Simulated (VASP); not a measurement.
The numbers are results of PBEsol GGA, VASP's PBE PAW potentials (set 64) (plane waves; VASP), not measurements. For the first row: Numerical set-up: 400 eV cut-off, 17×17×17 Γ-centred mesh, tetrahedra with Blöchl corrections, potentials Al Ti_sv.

| system | energy (eV/atom) |
|---|---|
| TiAl (relaxed from the CuPt structure, space group R-3m) | -6.3985 |
| Al (fcc) | -4.0930 |
| Ti (hcp) | -8.3325 |

The CuPt-type cell is hypothetical: real TiAl has the tetragonal L1₀ (CuAu) structure. The references are the elements' solids at the same level; no temperature or zero-point terms are added.

**Question.** What is the formation energy per atom of TiAl in this hypothetical CuPt-type structure?

**Answer.** The references average (1×(-4.0930) + 1×(-8.3325))/2 = -6.2127 eV, so the formation energy is -6.3985 − (-6.2127) = -0.186 eV/atom.
